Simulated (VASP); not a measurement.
All values below come from PBE GGA + U (Dudarev), VASP's PBE PAW potentials (set 64) (plane waves; VASP).

The input files of a VASP run:

File KPOINTS:
```
Automatic mesh
0
Gamma
3 2 3
0.5 0.5 0.5
```

POSCAR:
```
BaZrS3
1
    7.1730160000     0.0000000000     0.0000000000
    0.0000000000    10.0960460000     0.0000000000
    0.0000000000     0.0000000000     7.1017030000
Ba Zr S
4 4 12
Direct
  0.0430300000   0.2500000000   0.0087500000
  0.9569700000   0.7500000000   0.9912500000
  0.4569700000   0.7500000000   0.5087500000
  0.5430300000   0.2500000000   0.4912500000
  0.0000000000   0.0000000000   0.5000000000
  0.5000000000   0.0000000000   0.0000000000
  0.5000000000   0.5000000000   0.0000000000
  0.0000000000   0.5000000000   0.5000000000
  0.9941600000   0.2500000000   0.5609000000
  0.0058400000   0.7500000000   0.4391000000
  0.5058400000   0.7500000000   0.0609000000
  0.4941600000   0.2500000000   0.9391000000
  0.2132600000   0.9681800000   0.7866200000
  0.7867400000   0.0318200000   0.2133800000
  0.2867400000   0.0318200000   0.2866200000
  0.7132600000   0.9681800000   0.7133800000
  0.7132600000   0.5318200000   0.7133800000
  0.2867400000   0.4681800000   0.2866200000
  0.7867400000   0.4681800000   0.2133800000
  0.2132600000   0.5318200000   0.7866200000
```

**INCAR**
```
ALGO=Normal
EDIFF=1E-6
ENCUT=300
GGA=PE
ISIF=2
ISMEAR=-1
LASPH=.True.
LCHARG=.False.
LDAU=.True.
LDAUJ=0 0 0
LDAUL=-1 2 -1
LDAUTYPE=2
LDAUU=0 7.0 0
LMAXMIX=4
LREAL=Auto
LWAVE=.False.
NELM=100
PREC=Accurate
SIGMA=0.05
SYSTEM=BaZrS3
```

POTCAR, in this order: Ba_sv Zr_sv S (PBE.64 set). Program: vasp_std.

The resulting files:

**OUTCAR**
```
 ion  position               nearest neighbor table
   1  0.043  0.250  0.009-   9 3.20  14 3.22  19 3.22  12 3.27  18 3.44  15 3.44  13 3.47  20 3.47
                             6 4.14   7 4.14   5 4.32   8 4.32
   2  0.957  0.750  0.991-  10 3.20  13 3.22  20 3.22  11 3.27  17 3.44  16 3.44  19 3.47  14 3.47
                             6 4.14   7 4.14   5 4.32   8 4.32
   3  0.457  0.750  0.509-  11 3.20  16 3.22  17 3.22  10 3.27  13 3.44  20 3.44  18 3.47  15 3.47
                             5 4.14   8 4.14   7 4.32   6 4.32
   4  0.543  0.250  0.491-  12 3.20  15 3.22  18 3.22   9 3.27  14 3.44  19 3.44  16 3.47  17 3.47
                             5 4.14   8 4.14   7 4.32   6 4.32
   5  0.000  0.000  0.500-   9 2.56  10 2.56  13 2.57  14 2.57  15 2.57  16 2.57   3 4.14   4 4.14
                             1 4.32   2 4.32
   6  0.500  0.000  0.000-  11 2.56  12 2.56  15 2.57  16 2.57  13 2.57  14 2.57   1 4.14   2 4.14
                             3 4.32   4 4.32
   7  0.500  0.500  0.000-  11 2.56  12 2.56  17 2.57  18 2.57  19 2.57  20 2.57   1 4.14   2 4.14
                             3 4.32   4 4.32
   8  0.000  0.500  0.500-   9 2.56  10 2.56  19 2.57  20 2.57  17 2.57  18 2.57   3 4.14   4 4.14
                             1 4.32   2 4.32
   9  0.994  0.250  0.561-   5 2.56   8 2.56   1 3.20   4 3.27
  10  0.006  0.750  0.439-   5 2.56   8 2.56   2 3.20   3 3.27
  11  0.506  0.750  0.061-   6 2.56   7 2.56   3 3.20   2 3.27
  12  0.494  0.250  0.939-   6 2.56   7 2.56   4 3.20   1 3.27
  13  0.213  0.968  0.787-   5 2.57   6 2.57   2 3.22   3 3.44   1 3.47
  14  0.787  0.032  0.213-   5 2.57   6 2.57   1 3.22   4 3.44   2 3.47
  15  0.287  0.032  0.287-   6 2.57   5 2.57   4 3.22   1 3.44   3 3.47
  16  0.713  0.968  0.713-   6 2.57   5 2.57   3 3.22   2 3.44   4 3.47
  17  0.713  0.532  0.713-   7 2.57   8 2.57   3 3.22   2 3.44   4 3.47
  18  0.287  0.468  0.287-   7 2.57   8 2.57   4 3.22   1 3.44   3 3.47
  19  0.787  0.468  0.213-   8 2.57   7 2.57   1 3.22   4 3.44   2 3.47
  20  0.213  0.532  0.787-   8 2.57   7 2.57   2 3.22   3 3.44   1 3.47
  LATTYP: Found a simple orthorhombic cell.
 ALAT       =     7.1017030000
 B/A-ratio  =     1.0100416759
 C/A-ratio  =     1.4216373171
 Subroutine PRICEL returns:
 Original cell was already a primitive cell.
 Subroutine GETGRP returns: Found  8 space group operations
The static configuration has the point symmetry S_2 .
 The point group associated with its full space group is D_2h.
The dynamic configuration has the point symmetry S_2 .
 Subroutine INISYM returns: Found  8 space group operations
 Subroutine IBZKPT returns following result:
 Found      4 irreducible k-points:

 Following reciprocal coordinates:
            Coordinates               Weight
  0.166667  0.250000  0.166667      8.000000
  0.500000  0.250000  0.166667      4.000000
  0.166667  0.250000  0.500000      4.000000
  0.500000  0.250000  0.500000      2.000000
   k-points           NKPTS =      4   k-points in BZ     NKDIM =      4   number of bands    NBANDS=     96
   number of dos      NEDOS =    301   number of ions     NIONS =     20
   total plane-waves  NPLWV = 100800
   dimension x,y,z NGX =    42 NGY =   60 NGZ =   40
   dimension x,y,z NGXF=    84 NGYF=  120 NGZF=   80
   ions per type =               4   4  12
   PREC   = accura    normal or accurate (medium, high low for compatibility)
   ISTART =      0    job   : 0-new  1-cont  2-samecut
   ICHARG =      2    charge: 1-file 2-atom 10-const
   ISPIN  =      1    spin polarized calculation?
   LNONCOLLINEAR =      F non collinear calculations
   LSORBIT =      F    spin-orbit coupling
   INIWAV =      1    electr: 0-lowe 1-rand  2-diag
   ENCUT  =  300.0 eV  22.05 Ry    4.70 a.u.  10.13 14.26 10.03*2*pi/ulx,y,z
   NELM   =    100;   NELMIN=  2; NELMDL= -5     # of ELM steps
   EDIFF  = 0.1E-05   stopping-criterion for ELM
   LREAL  =      T    real-space projection
   NLSPLINE    = F    spline interpolate recip. space projectors
   LMAXMIX     =    4 max onsite mixed and CHGCAR
   VOSKOWN=      0    Vosko Wilk Nusair interpolation
   EDIFFG = 0.1E-04   stopping-criterion for IOM
   NSW    =      0    number of steps for IOM
   NBLOCK =      1;   KBLOCK =      1    inner block; outer block
   IBRION =     -1    ionic relax: 0-MD 1-quasi-New 2-CG
   NFREE  =      0    steps in history (QN), initial steepest desc. (CG)
   ISIF   =      2    stress and relaxation
...
```

File OSZICAR:
```
       N       E                     dE             d eps       ncg     rms          rms(c)
DAV:   1     0.102503135664E+04    0.10250E+04   -0.55792E+04   784   0.993E+02
DAV:   2    -0.299235811476E+02   -0.10550E+04   -0.10204E+04  1008   0.284E+02
DAV:   3    -0.121653805830E+03   -0.91730E+02   -0.91295E+02   960   0.792E+01
DAV:   4    -0.128391515905E+03   -0.67377E+01   -0.67308E+01  1240   0.191E+01
DAV:   5    -0.128979380872E+03   -0.58786E+00   -0.58783E+00  1128   0.362E+00    0.276E+01
DAV:   6    -0.113413385501E+03    0.15566E+02   -0.39438E+01   872   0.164E+01    0.146E+01
DAV:   7    -0.112820921045E+03    0.59246E+00   -0.13544E+01  1096   0.820E+00    0.105E+01
DAV:   8    -0.112867618872E+03   -0.46698E-01   -0.16685E+00   984   0.327E+00    0.550E+00
DAV:   9    -0.112934505273E+03   -0.66886E-01   -0.51701E-01   968   0.201E+00    0.123E+00
DAV:  10    -0.112919653460E+03    0.14852E-01   -0.10845E-01   864   0.982E-01    0.487E-01
DAV:  11    -0.112926918015E+03   -0.72646E-02   -0.18652E-02   968   0.449E-01    0.435E-01
DAV:  12    -0.112925126756E+03    0.17913E-02   -0.71793E-03   912   0.250E-01    0.149E-01
DAV:  13    -0.112925223268E+03   -0.96512E-04   -0.66039E-04  1088   0.670E-02    0.739E-02
DAV:  14    -0.112925239515E+03   -0.16247E-04   -0.51793E-05  1056   0.189E-02    0.364E-02
DAV:  15    -0.112925241340E+03   -0.18254E-05   -0.57078E-06   800   0.804E-03    0.164E-02
DAV:  16    -0.112925241422E+03   -0.81742E-07   -0.14142E-06   544   0.397E-03
   1 F= -.11292524E+03 E0= -.11292524E+03  d E =-.723530E-09
```

### OUTCAR
```
------------------------ aborting loop because EDIFF is reached ----------------------------------------
  FORCE on cell =-STRESS in cart. coord.  units (eV):
  Direction    XX          YY          ZZ          XY          YZ          ZX
  --------------------------------------------------------------------------------------
  Total        6.3955869      6.8491236      6.5369105      0.0000000      0.0000000      0.0000000
  in kB       19.9239463     21.3368331     20.3642067      0.0000000      0.0000000      0.0000000
  external PRESSURE =      20.5416620 kB  Pullay stress =       0.0000000 kB
  volume of cell :      514.30
      direct lattice vectors                 reciprocal lattice vectors
     7.173016000  0.000000000  0.000000000     0.139411372  0.000000000  0.000000000
     0.000000000 10.096046000  0.000000000     0.000000000  0.099048677  0.000000000
     0.000000000  0.000000000  7.101703000     0.000000000  0.000000000  0.140811296
  FREE ENERGIE OF THE ION-ELECTRON SYSTEM (eV)
  ---------------------------------------------------
  free  energy   TOTEN  =      -112.9252414218 eV

  energy  without entropy=     -112.9252414210  energy(sigma->0) =     -112.92524142
```
(Selected blocks of OUTCAR.)

At this cut-off the stress carries a Pulay error, which pulls relaxed volumes low.

The structure comes from a computed database's BaZrS3 entry; how it stands against other phases isn't given here. The cell was not relaxed at this level. The run is one of a series of settings (LDAU = .TRUE., LDAUJ = 0 0 0, LDAUL = -1 2 -1, LDAUTYPE = 2, LDAUU = 0 7.0 0 against the base run), some of them coarse on purpose.
